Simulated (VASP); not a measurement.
Level: PBE GGA, VASP's PBE PAW potentials (set 64), plane waves.

Input for VASP

**INCAR**
```
SYSTEM=C215N
PREC=Normal; ENCUT=400; LREAL=Auto
LASPH=.TRUE.; ISYM=0
EDIFF=1E-6; NELM=100; NELMIN=4
ALGO=Fast
ISMEAR=0; SIGMA=0.05
GGA=PE
ISPIN=2; MAGMOM=216*0.0046; NUPDOWN=1
LWAVE=.FALSE.; LCHARG=.FALSE.; LORBIT=11
LHYPERFINE=.TRUE.
```

KPOINTS:
```
Automatic mesh
0
gamma
 1 1 1
0 0 0
```

File POSCAR:
```
C215N
10.7198330
  0.9999999756   0.0000000000   0.0000000000
  0.0000000000   0.9999999756   0.0000000000
  0.0000000000   0.0000000000   0.9999999756
C N
215 1
Cartesian
  0.6667037643   0.0001295819   0.0002335757
  0.7500054041   0.0836039375   0.0835701341
  0.8334591314   0.1669055387   0.0003221573
  0.9165855933   0.2503440508   0.0835438652
  0.8333100286   0.0002751524   0.1667396259
  0.9167148667   0.0836113603   0.2500283915
  0.3333112130   0.0003723367   0.0001176490
  0.4167493264   0.0839596315   0.0837519587
  0.5000604365   0.1668526902   0.0002440546
  0.5833015574   0.2502196798   0.0835796845
  0.6666629654   0.3335237677   0.0003032874
  0.7495062368   0.4168533237   0.0838715170
  0.8330662001   0.5003375781   0.0002611607
  0.9162495293   0.5836962569   0.0833038326
  0.5000052676   0.0004892321   0.1669129230
  0.5832640890   0.0838433672   0.2504475084
  0.6666000355   0.1669697630   0.1670289823
  0.7496623832   0.2502478669   0.2505318320
  0.8330128780   0.3335824276   0.1670454428
  0.9163776984   0.4169160033   0.2500646311
  0.6668401749   0.0000021737   0.3335298032
  0.7512468407   0.0821841132   0.4170309180
  0.8334957039   0.1666041971   0.3336066058
  0.9168591353   0.2500151407   0.4167464991
  0.8340615768   0.9993559650   0.5000109931
  0.9172470889   0.0830991399   0.5834131107
  0.0000614552   0.0002637778   0.0000047219
  0.0833368197   0.0836957126   0.0833459348
  0.1667087775   0.1668757482   0.9999935030
  0.2498216130   0.2504407421   0.0832597621
  0.3332937999   0.3334612821   0.9998265225
  0.4164149575   0.4170194511   0.0829141388
  0.4999430374   0.5001540077   0.9998091745
  0.5829654436   0.5836364582   0.0832646460
  0.6665344920   0.6668308808   0.0000105455
  0.7497886462   0.7502688649   0.0832949837
  0.8333002853   0.8335938595   0.9999583412
  0.9166175904   0.9170052437   0.0833018339
  0.1666859685   0.0005367772   0.1666860543
  0.2502329852   0.0839032379   0.2501985092
  0.3332482551   0.1676788610   0.1673704221
  0.4170612133   0.2518272876   0.2511230427
  0.4997003384   0.3336737529   0.1668205066
  0.5815125817   0.4162926790   0.2511587865
  0.6656682703   0.5002153094   0.1674259706
  0.7493901655   0.5832649766   0.2502267365
  0.8328399913   0.6668912222   0.1667045377
  0.9162327163   0.7502691805   0.2499018756
  0.3335157763   0.0003352591   0.3334810335
  0.4169801007   0.0835489660   0.4169592480
  0.5001496628   0.1673786612   0.3345734698
  0.5851410011   0.2481814120   0.4192159889
  0.6659708331   0.3332059431   0.3346114715
  0.7497557181   0.4164027581   0.4169967997
  0.8329503269   0.4999490060   0.3335263533
  0.9163597044   0.5833549795   0.4166011790
  0.5002652271   0.9996456146   0.5002398169
  0.5840393119   0.0821270325   0.5840367212
  0.6689388241   0.1643964368   0.5005419705
  0.7512018389   0.2493197508   0.5840817225
  0.8336717349   0.3330567363   0.5002954951
  0.9168815338   0.4165637144   0.5833724690
  0.6670499990   0.9992635759   0.6669903330
  0.7503308624   0.0831264721   0.7502623693
  0.8341448544   0.1663629517   0.6670418251
  0.9172644206   0.2499887966   0.7502997598
  0.8335035281   0.0000177816   0.8334177829
  0.9167987916   0.0835286066   0.9167772223
  0.9998846409   0.3337083706   0.9999575342
  0.0827248107   0.4170535004   0.0827892982
  0.1663673440   0.5002779306   0.9994490720
  0.2495102707   0.5839550801   0.0823924982
  0.3332014239   0.6670385589   0.9993731129
  0.4164804803   0.7507301691   0.0826473261
  0.4998634594   0.8336011591   0.9998117348
  0.5832431697   0.9169416770   0.0834114600
  0.9999992710   0.1669846745   0.1667317872
  0.0832919556   0.2504782653   0.2498386393
  0.1655947666   0.3338832389   0.1655938765
  0.2477957548   0.4177917260   0.2477306384
  0.3324934191   0.5009418289   0.1651610304
  0.4156459310   0.5856360508   0.2477203884
  0.4995775169   0.6678529242   0.1655263876
  0.5829694402   0.7501639780   0.2497408805
  0.6665333754   0.8335505571   0.1666481543
  0.7498599991   0.9168173999   0.2499760690
  0.0001750601   0.0003687668   0.3333094994
  0.0838860829   0.0838308110   0.4167207384
  0.1674173614   0.1676426578   0.3332504528
  0.2511610045   0.2517595297   0.4170945357
  0.3313318666   0.3376173619   0.3313330617
  0.4956915403   0.5020270381   0.3313311230
  0.5815555800   0.5822012657   0.4170722684
  0.6656688186   0.6660246032   0.3332223507
  0.7494951258   0.7495670593   0.4166474187
  0.8330139118   0.8332949119   0.3332259114
  0.9168270789   0.9165455173   0.4166862920
  0.1670385836   0.0002393414   0.4999792311
  0.2505580424   0.0835708614   0.5832401340
  0.3345633774   0.1672910305   0.5001929588
  0.4191536907   0.2481536265   0.5852200385
  0.5134532318   0.3199201984   0.5135571875
  0.5852186964   0.4142163382   0.5852548778
  0.6660540738   0.4988086108   0.5002240206
  0.7497347081   0.5828468541   0.5832461042
  0.8330207393   0.6663591147   0.4999600074
  0.9165682871   0.7498396743   0.5832103094
  0.3336228766   0.9997313074   0.6668127569
  0.4170449544   0.0820228980   0.7512032387
  0.5005086359   0.1643557241   0.6689663978
  0.5840838340   0.2493542036   0.7511610593
  0.6690298139   0.3329106092   0.6690201322
  0.7513351220   0.4163999857   0.7512988374
  0.8335765868   0.4997616664   0.6668738428
  0.9167637119   0.5833362307   0.7499190276
  0.5000457038   0.9992992925   0.8339896327
  0.5834510301   0.0831733596   0.9170974320
  0.6670730294   0.1664391818   0.8340522364
  0.7503348891   0.2501036305   0.9171750360
  0.8341308971   0.3334719617   0.8340863429
  0.9168704018   0.4168485724   0.9169496869
  0.9998169421   0.6669763717   0.9998117903
  0.0831394037   0.7504332690   0.0830681629
  0.1666520288   0.8336396810   0.9997851236
  0.2499364331   0.9171915115   0.0832169980
  0.9994297461   0.5004512559   0.1664001539
  0.0824452958   0.5840790403   0.2494560057
  0.1662675190   0.6672650134   0.1661781807
  0.2494949871   0.7510306286   0.2494080608
  0.3331712014   0.8340344322   0.1662851129
  0.4166478104   0.9170640805   0.2499386141
  0.9999010316   0.3335644368   0.3332799654
  0.0830455106   0.4170552588   0.4163452033
  0.1652586262   0.5009921210   0.3324194413
  0.2477877058   0.5856341020   0.4156096525
  0.3324698548   0.6681790569   0.3323639797
  0.4164199990   0.7503820815   0.4162787803
  0.4999088735   0.8335596716   0.3331639609
  0.5833863563   0.9165856340   0.4166466230
  0.0004311620   0.1667521045   0.5000035035
  0.0837600517   0.2500647261   0.5832340524
  0.1669275554   0.3336570522   0.4996942752
  0.2511820775   0.4162781908   0.5815768137
  0.3313271264   0.5020545795   0.4957619677
  0.4171181275   0.5822375541   0.5815399496
  0.4997613144   0.6665015165   0.4996619995
  0.5833354221   0.7497126023   0.5831884288
  0.6666217867   0.8330649779   0.4999064605
  0.7502897319   0.9161956931   0.5833527140
  0.0003587910   0.9999387407   0.6666514999
  0.0836532122   0.0833778624   0.7499792705
  0.1671567363   0.1667190944   0.6665463933
  0.2505573831   0.2500733964   0.7496472137
  0.3346024658   0.3331855514   0.6660270529
  0.4170109477   0.4164476532   0.7497622136
  0.5002405003   0.4988475781   0.6660427360
  0.5833520485   0.5829591387   0.7496450869
  0.6666647224   0.6663345319   0.6665171287
  0.7500199783   0.7498106116   0.7499254923
  0.8334294867   0.8330676419   0.6666204043
  0.9167843318   0.9166608005   0.7499256054
  0.1668191890   0.0000617334   0.8332829298
  0.2500391484   0.0835105180   0.9166724358
  0.3336370916   0.1664848289   0.8334289698
  0.4167953183   0.2500210403   0.9167412895
  0.5003288300   0.3331631713   0.8336039560
  0.5834577074   0.4167409044   0.9167648431
  0.6669559223   0.4999231725   0.8335036983
  0.7499167769   0.5835418304   0.9167586677
  0.8333509479   0.6667002046   0.8332911324
  0.9166049473   0.7502194039   0.9165362567
  0.9998264182   0.8337137169   0.1665667556
  0.0832427974   0.9171811063   0.2499381749
  0.9993885216   0.6670962079   0.3331484343
  0.0827008919   0.7506432286   0.4164803248
  0.1663395365   0.8339439683   0.3331321024
  0.2500385412   0.9169011002   0.4165963236
  0.9998891103   0.5000753856   0.4998810044
  0.0832546093   0.5835060167   0.5829907091
  0.1655622848   0.6677326798   0.4995826821
  0.2498185459   0.7499954819   0.5829822867
  0.3332767854   0.8333837103   0.4998813739
  0.4167654197   0.9164230515   0.5833291180
  0.0004539388   0.3333061939   0.6665915043
  0.0838820677   0.4166209849   0.7495366015
  0.1673852693   0.5000827593   0.6657602036
  0.2502092069   0.5831392491   0.7494940451
  0.3332721808   0.6659057733   0.6657186675
  0.4167642008   0.7494821700   0.7494688040
  0.5000766778   0.8329597964   0.6665625811
  0.5834612745   0.9161617473   0.7502364849
  0.0003509886   0.1667490611   0.8334510464
  0.0834784086   0.2502160301   0.9166336553
  0.1670390866   0.3333430234   0.8330277934
  0.2500297417   0.4167476208   0.9163782111
  0.3335097822   0.4998671863   0.8330041068
  0.4166563102   0.5833464066   0.9163424568
  0.5000400305   0.6663931387   0.8329975287
  0.5832373645   0.7499714838   0.9165690171
  0.6667297220   0.8331137159   0.8333850094
  0.7500100927   0.9167664510   0.9166981211
  0.9998303506   0.8334595172   0.4998435265
  0.0834826489   0.9166992385   0.5832249230
  0.9999813213   0.6666187073   0.6665547986
  0.0833155580   0.7500090113   0.7497972708
  0.1666891227   0.8332692277   0.6665627891
  0.2500226166   0.9165599404   0.7498721480
  0.0002295056   0.5001181597   0.8331143557
  0.0832554792   0.5835195992   0.9163106410
  0.1666910637   0.6666954680   0.8329296446
  0.2499613507   0.7501283746   0.9162499096
  0.3332992091   0.8331379440   0.8330256638
  0.4167111352   0.9165298269   0.9167932884
  0.0000332826   0.8334386679   0.8332193410
  0.0833660752   0.9168633318   0.9165588146
  0.4046566946   0.4286749954   0.4047070550
```

POTCAR, in this order: C N (PBE.64 set). Program: vasp_gam. Read from the step before: WAVECAR.

Task: What will the output report for the largest plane-wave count, FFT grid (NGX, NGY, NGZ)?

Result: 
| Item | Value |
|---|---|
| largest plane-wave count | 11168 |
| FFT grid (NGX, NGY, NGZ) | 54 × 54 × 54 |

The cell is a supercell with a defect, built from C (diamond): N_C.
